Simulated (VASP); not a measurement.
Consider the following.

```xyz
3
Lattice="-1.6145 1.6145 3.9345 1.6145 -1.6145 3.9345 1.6145 1.6145 -3.9345" Properties=species:S:1:pos:R:3 pbc="T T T"
Si     0.0000     0.0000     5.2375
Si     0.0000     0.0000     2.6314
W      0.0000     0.0000     0.0000
```

Computed with PBE GGA, VASP's PBE PAW potentials (set 64) (plane waves; VASP). Run with 480 eV cut-off, 12×12×12 Γ-centred mesh, first-order Methfessel-Paxton smearing of 0.10 eV, potentials Si W_sv.

Each row applies one change to this cell, which was relaxed at other settings and keeps the small stress of the first row; at a fixed cut-off the stress holds a Pulay part, so it need not integrate to ΔE exactly. Stress is in GPa, positive when the cell is compressed.

```
change                                    ΔE (meV/atom)     σxx     σyy     σzz  largest shear component, with its sign (GPa)  largest force (eV/Å)
----------------------------------------  -------------  ------  ------  ------  --------------------------------------------  --------------------
none                                                0.0    0.01    0.01    0.06                                          0.00                 0.001
biaxial strain of +3.0 % in the yz plane           40.2   -5.29  -13.58  -15.96                                          0.00                 0.172
atom 3 (W) moved by 0.100 Å along y                16.8    1.14    0.60    0.58                                          0.00                 1.012
isotropic strain of +3.0 %                         68.7  -15.44  -15.44  -17.53                                          0.00                 0.212
atom 3 (W) moved by 0.075 Å along z                13.2    0.36    0.36    1.04                                          0.00                 1.055
biaxial strain of -1.5 % in the xy plane           11.0    8.78    8.78    3.22                                          0.00                 0.077
atom 3 (W) moved by -0.050 Å along z                5.8    0.16    0.16    0.50                                          0.00                 0.701
```

Failed runs are left out, and for metals the shear rows, which the mesh's noise covers.

The compound is WSi2 in the MoSi2 type structure.
